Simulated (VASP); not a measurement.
These are PBE GGA, VASP's PBE PAW potentials (set 64) (plane waves; VASP 6.6.1) values and carry that method's errors.

Input for VASP

File POSCAR:
```
AlN
1
    1.5647520561    -2.7102300566     0.0000000000
    1.5647520561     2.7102300566    -0.0000000000
    0.0000000000     0.0000000000     5.0149330207
Al N
2 2
Direct
  0.6586785139   0.3253445139   0.5001241754
  0.3333330000   0.6666670000   0.0001241754
  0.6666670000   0.3333330000   0.8818758246
  0.3333330000   0.6666670000   0.3818758246
```

**KPOINTS**
```
Regular mesh
0
gamma
10 10 6
```

### INCAR
```
# general
SYSTEM  =  AlN
PREC    =  Accurate
ENCUT   =  600
LREAL   =  .FALSE.
LASPH   =  .TRUE.

# electronic loop
EDIFF   =  1E-7
NELM    =  100
ALGO    =  Normal

# smearing
ISMEAR  =  0
SIGMA   =  0.05

# functional
GGA     =  PE

# ions
ISIF    =  2

# output
LWAVE   =  .FALSE.
LCHARG  =  .FALSE.
```

POTCAR, in this order: Al N (PBE.64 set). Program: vasp_std.

The resulting files:

**OSZICAR**
```
       N       E                     dE             d eps       ncg     rms          rms(c)
DAV:   1     0.590803471282E+02    0.59080E+02   -0.82401E+03  7304   0.134E+03
DAV:   2    -0.299008547510E+02   -0.88981E+02   -0.81711E+02 10712   0.247E+02
DAV:   3    -0.344207687141E+02   -0.45199E+01   -0.44983E+01  9612   0.602E+01
DAV:   4    -0.344610650870E+02   -0.40296E-01   -0.40281E-01  8516   0.650E+00
DAV:   5    -0.344616447207E+02   -0.57963E-03   -0.57960E-03  9296   0.783E-01    0.121E+01
DAV:   6    -0.297695277276E+02    0.46921E+01   -0.17015E+01  9116   0.330E+01    0.416E+00
DAV:   7    -0.297904676422E+02   -0.20940E-01   -0.65387E-01  8152   0.676E+00    0.285E+00
DAV:   8    -0.297832097590E+02    0.72579E-02   -0.78397E-02  8812   0.315E+00    0.493E-01
DAV:   9    -0.297784042553E+02    0.48055E-02   -0.19463E-02  9436   0.105E+00    0.245E-01
DAV:  10    -0.297789763006E+02   -0.57205E-03   -0.26705E-03  8800   0.413E-01    0.139E-01
DAV:  11    -0.297788768772E+02    0.99423E-04   -0.31485E-04  8700   0.145E-01    0.332E-02
DAV:  12    -0.297788794336E+02   -0.25563E-05   -0.95360E-06  8308   0.338E-02    0.781E-03
DAV:  13    -0.297788790039E+02    0.42969E-06   -0.90080E-06  8808   0.244E-02    0.534E-03
DAV:  14    -0.297788789557E+02    0.48186E-07   -0.46744E-07  8516   0.625E-03
   1 F= -.29778879E+02 E0= -.29778879E+02  d E =-.812822E-16
```

OUTCAR:
```
------------------------ aborting loop because EDIFF is reached ----------------------------------------
  FORCE on cell =-STRESS in cart. coord.  units (eV):
  Direction    XX          YY          ZZ          XY          YZ          ZX
  --------------------------------------------------------------------------------------
  Total       -0.0347882     -0.0458204     -0.0348440      0.2055385      0.0083313      0.1222236
  in kB       -1.3103750     -1.7259266     -1.3124772      7.7420662      0.3138178      4.6038240
  external PRESSURE =      -1.4495929 kB  Pullay stress =       0.0000000 kB
  volume of cell :       42.54
      direct lattice vectors                 reciprocal lattice vectors
     1.564752056 -2.710230057  0.000000000     0.319539443 -0.184486184  0.000000000
     1.564752056  2.710230057  0.000000000     0.319539443  0.184486184  0.000000000
     0.000000000  0.000000000  5.014933021     0.000000000  0.000000000  0.199404458
 POSITION                                       TOTAL-FORCE (eV/Angst)
 -----------------------------------------------------------------------------------
      1.53975     -0.90341      2.50809         0.375074      0.015504      0.017987
      1.56475      0.90341      0.00062        -0.016155     -0.000532      0.009596
      1.56475     -0.90341      4.42255        -0.037237      0.000028     -0.010403
      1.56475      0.90341      1.91508        -0.321683     -0.015000     -0.017180
 -----------------------------------------------------------------------------------
    total drift:                                0.000012      0.000001      0.000675
  FREE ENERGIE OF THE ION-ELECTRON SYSTEM (eV)
  ---------------------------------------------------
  free  energy   TOTEN  =       -29.7788789557 eV

  energy  without entropy=      -29.7788789557  energy(sigma->0) =      -29.77887896
```
(Selected blocks of OUTCAR.)

**OUTCAR**
```
 val. band max:        5.9805156841   @ k =   0.0000   0.0000   0.0000

 cond. band min:      10.0266557435   @ k =   0.0000   0.0000   0.0000


 Fermi energy:         6.2407251713

 k-point     1 :       0.0000    0.0000    0.0000
  band No.  band energies     occupation
      1      -9.1004      2.00000
      2      -7.0132      2.00000
      3       0.0660      2.00000
      4       5.0982      2.00000
      5       5.1508      2.00000
      6       5.7425      2.00000
      7       5.7967      2.00000
      8       5.9805      2.00000
      9      10.0267      0.00000
     10      12.4874      0.00000
     11      16.4428      0.00000
     12      16.9849      0.00000

 k-point     2 :       0.1000   -0.0000    0.0000
  band No.  band energies     occupation
      1      -8.9759      2.00000
      2      -6.9432      2.00000
      3       0.2151      2.00000
      4       4.5680      2.00000
      5       4.9425      2.00000
      6       5.2234      2.00000
      7       5.7242      2.00000
      8       5.9237      2.00000
      9      10.6090      0.00000
     10      12.9983      0.00000
     11      15.9366      0.00000
     12      16.2032      0.00000

 k-point     3 :      -0.0000    0.1000    0.0000
  band No.  band energies     occupation
      1      -8.9757      2.00000
      2      -6.9431      2.00000
      3       0.2154      2.00000
      4       4.5319      2.00000
      5       4.9860      2.00000
      6       5.1780      2.00000
      7       5.7715      2.00000
      8       5.9235      2.00000
      9      10.6028      0.00000
     10      12.9928      0.00000
     11      15.9348      0.00000
     12      16.2321      0.00000

 k-point     4 :      -0.1000    0.1000    0.0000
  band No.  band energies     occupation
      1      -8.9758      2.00000
      2      -6.9431      2.00000
      3       0.2153      2.00000
      4       4.5485      2.00000
      5       4.9647      2.00000
      6       5.2011      2.00000
...
```

The compound is AlN in the wurtzite structure. This cell was strained or had an atom moved on purpose.
